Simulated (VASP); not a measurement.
Calculation: r2SCAN meta-GGA, VASP's PBE PAW potentials (set 64) (plane waves; VASP).

VASP input:

INCAR:
```
SYSTEM = CdCl2
PREC = Accurate
ENCUT = 400
EDIFF = 1E-6
NELM = 100
ALGO = Normal
LREAL = .FALSE.
LASPH = .TRUE.
ISMEAR = 0
SIGMA = 0.05
METAGGA = R2SCAN
LMIXTAU = .TRUE.
LMAXMIX = 4
LWAVE = .FALSE.
LCHARG = .FALSE.
IBRION = 2
ISIF = 3
NSW = 60
EDIFFG = -0.02
```

### POSCAR
```
CdCl2
1
    1.9274433681     1.1128103207     5.9131348159
   -1.9274433681     1.1128103207     5.9131348159
   -0.0000000000    -2.2256196736     5.9131348217
Cd Cl
1 2
Direct
  0.0000000000   0.0000000000   0.0000000000
  0.7474265359   0.7474265359   0.7474265359
  0.2525734641   0.2525734641   0.2525734641
```

### KPOINTS
```
kpoints
0
G
  6 6 6
0 0 0
```

POTCAR, in this order: Cd Cl (PBE.64 set). Program: vasp_std.

Output of the run:

File OSZICAR:
```
       N       E                     dE             d eps       ncg     rms          rms(c)
DAV:   1     0.126536131155E+03    0.12654E+03   -0.11525E+04  1112   0.114E+03
DAV:   2    -0.344970227617E+02   -0.16103E+03   -0.15764E+03  1348   0.292E+02
DAV:   3    -0.434953991177E+02   -0.89984E+01   -0.89821E+01  1233   0.736E+01
DAV:   4    -0.435761611185E+02   -0.80762E-01   -0.80746E-01  1552   0.719E+00
DAV:   5    -0.435770359275E+02   -0.87481E-03   -0.87478E-03  1348   0.688E-01    0.819E+00
DAV:   6    -0.385372470779E+02    0.50398E+01   -0.38945E+00  1145   0.325E+01    0.935E+00
DAV:   7    -0.364359120476E+02    0.21013E+01   -0.62163E-01  1250   0.831E+00    0.691E+00
DAV:   8    -0.383320915486E+02   -0.18962E+01   -0.85485E-01  1098   0.879E+00    0.189E+00
DAV:   9    -0.360916705167E+02    0.22404E+01   -0.66362E-01  1097   0.716E+00    0.608E-01
DAV:  10    -0.361027007034E+02   -0.11030E-01   -0.17150E-01  1094   0.418E+00    0.837E-01
DAV:  11    -0.361313980987E+02   -0.28697E-01   -0.51107E-03  1316   0.693E-01    0.717E-01
DAV:  12    -0.361717573051E+02   -0.40359E-01   -0.89825E-03  1147   0.103E+00    0.135E-01
DAV:  13    -0.362061312923E+02   -0.34374E-01   -0.53875E-02  1146   0.220E+00    0.495E-01
DAV:  14    -0.362142473572E+02   -0.81161E-02   -0.32025E-03  1177   0.636E-01    0.204E-01
DAV:  15    -0.362186695446E+02   -0.44222E-02   -0.26181E-03  1168   0.477E-01    0.303E-02
DAV:  16    -0.362183021289E+02    0.36742E-03   -0.25693E-03  1131   0.529E-01    0.105E-01
DAV:  17    -0.362196989456E+02   -0.13968E-02   -0.36453E-04  1113   0.202E-01    0.477E-02
DAV:  18    -0.362198491391E+02   -0.15019E-03   -0.37129E-05  1240   0.582E-02    0.287E-02
DAV:  19    -0.362199236700E+02   -0.74531E-04   -0.12469E-05  1226   0.363E-02    0.195E-02
DAV:  20    -0.362199777677E+02   -0.54098E-04   -0.38244E-05  1207   0.613E-02    0.657E-03
DAV:  21    -0.362199775587E+02    0.20900E-06   -0.15299E-06  1389   0.106E-02
   1 F= -.36219978E+02 E0= -.36219978E+02  d E =-.362200E+02
```

File OUTCAR:
```
------------------------ aborting loop because EDIFF is reached ----------------------------------------
  FORCE on cell =-STRESS in cart. coord.  units (eV):
  Direction    XX          YY          ZZ          XY          YZ          ZX
  --------------------------------------------------------------------------------------
  Total        0.0487370      0.0487370      0.0596034     -0.0000000      0.0000000      0.0000000
  in kB        1.0261191      1.0261192      1.2549024     -0.0000000      0.0000001      0.0000000
  external PRESSURE =       1.1023803 kB  Pullay stress =       0.0000000 kB
  volume of cell :       76.10
      direct lattice vectors                 reciprocal lattice vectors
     1.927443368  1.112810321  5.913134816     0.259410994  0.149771000  0.056371670
    -1.927443368  1.112810321  5.913134816    -0.259410994  0.149771000  0.056371670
     0.000000000 -2.225619674  5.913134822     0.000000000 -0.299542001  0.056371695
 POSITION                                       TOTAL-FORCE (eV/Angst)
 -----------------------------------------------------------------------------------
      0.00000      0.00000      0.00000         0.000000     -0.000000      0.000000
      0.00000      0.00000     13.25890        -0.000000      0.000000      0.009396
      0.00000      0.00000      4.48050        -0.000000     -0.000000     -0.009396
 -----------------------------------------------------------------------------------
    total drift:                                0.000000     -0.000000      0.000000
  FREE ENERGIE OF THE ION-ELECTRON SYSTEM (eV)
  ---------------------------------------------------
  free  energy   TOTEN  =       -36.2199775587 eV

  energy  without entropy=      -36.2199775587  energy(sigma->0) =      -36.21997756

 reached required accuracy - stopping structural energy minimisation
```
(Selected blocks of OUTCAR.)

The structure comes from a computed database's CdCl2 entry (R-3m); how it stands against other phases isn't given here. It was relaxed first. The start is the result of an earlier pass.
